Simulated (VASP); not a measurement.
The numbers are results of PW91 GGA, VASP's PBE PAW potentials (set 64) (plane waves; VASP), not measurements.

A VASP calculation is set up with these files.

### POSCAR
```
EuS
1
    0.0000000000     2.9364690819     2.9364690819
    2.9364690819     0.0000000000     2.9364690819
    2.9364690819     2.9364690819     0.0000000000
Eu S
1 1
Direct
  0.0000000000   0.0000000000   0.0000000000
  0.5000000000   0.5000000000   0.5000000000
```

**INCAR**
```
# general
SYSTEM  = EuS
PREC    = Accurate
ENCUT   = 520
LREAL   = .False.
LASPH   = .True.

# electronic loop
EDIFF   = 1E-7
NELM    = 100
ALGO    = Normal
LMAXMIX = 6

# smearing
ISMEAR  = -5

# functional
GGA     = 91

# ions
ISIF    = 2

# output
LWAVE   = .False.
LCHARG  = .True.
LORBIT  = 11
NEDOS   = 601
```

**KPOINTS**
```
Automatic mesh
0
Gamma
9 9 9
0 0 0
```

POTCAR, in this order: Eu_2 S (PBE.64 set). Program: vasp_std.

What VASP printed:

File OSZICAR:
```
       N       E                     dE             d eps       ncg     rms          rms(c)
DAV:   1     0.709880991885E+02    0.70988E+02   -0.58978E+03   786   0.112E+03
DAV:   2    -0.440814564463E+01   -0.75396E+02   -0.71127E+02  1141   0.289E+02
DAV:   3    -0.109375782359E+02   -0.65294E+01   -0.63853E+01  1259   0.667E+01
DAV:   4    -0.110526744028E+02   -0.11510E+00   -0.11477E+00  1260   0.740E+00
DAV:   5    -0.110548294807E+02   -0.21551E-02   -0.21526E-02  1216   0.898E-01    0.135E+01
DAV:   6    -0.107303366521E+02    0.32449E+00   -0.97932E-01  1236   0.593E+00    0.954E+00
DAV:   7    -0.107421705696E+02   -0.11834E-01   -0.17312E-01  1324   0.277E+00    0.339E+00
DAV:   8    -0.107445006404E+02   -0.23301E-02   -0.23526E-02  1206   0.105E+00    0.150E-01
DAV:   9    -0.107447211763E+02   -0.22054E-03   -0.78321E-04  1032   0.231E-01    0.116E-01
DAV:  10    -0.107449547760E+02   -0.23360E-03   -0.36252E-04  1164   0.138E-01    0.805E-02
DAV:  11    -0.107449420898E+02    0.12686E-04   -0.11697E-04  1244   0.644E-02    0.224E-02
DAV:  12    -0.107449421130E+02   -0.23234E-07   -0.44483E-06  1278   0.187E-02    0.761E-03
DAV:  13    -0.107449421626E+02   -0.49630E-07   -0.19596E-07   834   0.362E-03
   1 F= -.10744942E+02 E0= -.10744942E+02  d E =0.000000E+00
```

### OUTCAR
```
------------------------ aborting loop because EDIFF is reached ----------------------------------------
  FORCE on cell =-STRESS in cart. coord.  units (eV):
  Direction    XX          YY          ZZ          XY          YZ          ZX
  --------------------------------------------------------------------------------------
  Total        0.0005802      0.0005802      0.0005802      0.0000000      0.0000000      0.0000000
  in kB        0.0183554      0.0183554      0.0183554      0.0000000      0.0000000      0.0000000
  external PRESSURE =       0.0183554 kB  Pullay stress =       0.0000000 kB
  volume of cell :       50.64
      direct lattice vectors                 reciprocal lattice vectors
     0.000000000  2.936469082  2.936469082    -0.170272523  0.170272523  0.170272523
     2.936469082  0.000000000  2.936469082     0.170272523 -0.170272523  0.170272523
     2.936469082  2.936469082  0.000000000     0.170272523  0.170272523 -0.170272523
  FREE ENERGIE OF THE ION-ELECTRON SYSTEM (eV)
  ---------------------------------------------------
  free  energy   TOTEN  =       -10.7449421626 eV

  energy  without entropy=      -10.7449421626  energy(sigma->0) =      -10.74494216

 total charge

# of ion       s       p       d       tot
------------------------------------------
    1        0.266   6.627   0.684   7.577
    2        1.319   2.467   0.000   3.786
--------------------------------------------------
tot          1.585   9.094   0.684  11.363
```
(Selected blocks of OUTCAR.)

The 4f electrons are frozen in the core of the lanthanide potential, so 4f levels, which can set the real gap, and their magnetism are missing.

The compound is EuS in the rock salt structure. It was relaxed first.
